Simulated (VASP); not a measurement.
Here is the system:

```
CaSn3
1.0
    4.74167     0.00000     0.00000
    0.00000     4.74167     0.00000
    0.00000     0.00000     4.74167
Ca Sn
1 3
Cartesian
  0.00000   0.00000   0.00000
  0.00000   2.37084   2.37084
  2.37084   0.00000   2.37084
  2.37084   2.37084   0.00000
```

These are PBEsol GGA, VASP's PBE PAW potentials (set 64) (plane waves; VASP) values and carry that method's errors. Settings: 300 eV cut-off, 5×5×5 Γ-centred mesh, Fermi-Dirac smearing of 0.050 eV, potentials Ca_sv Sn_d.

At this cut-off the stress carries a Pulay error, which pulls relaxed volumes low. Unless said otherwise, spin-orbit coupling is left out, though it shifts the bands of the heavy elements here.

Estimate the energy per atom (σ→0), pressure, band gap (on the k-mesh) with the smallest direct gap where there is one.

```json
{
 "band gap (on the k-mesh)": "none (metal, semimetal or under 0.01 eV)",
 "energy per atom (σ→0)": "-4.131 eV/atom",
 "pressure": "-2.06 GPa"
}
```

The structure comes from a computed database's CaSn3 entry (Pm-3m); how it stands against other phases isn't given here. The cell was not relaxed at this level.
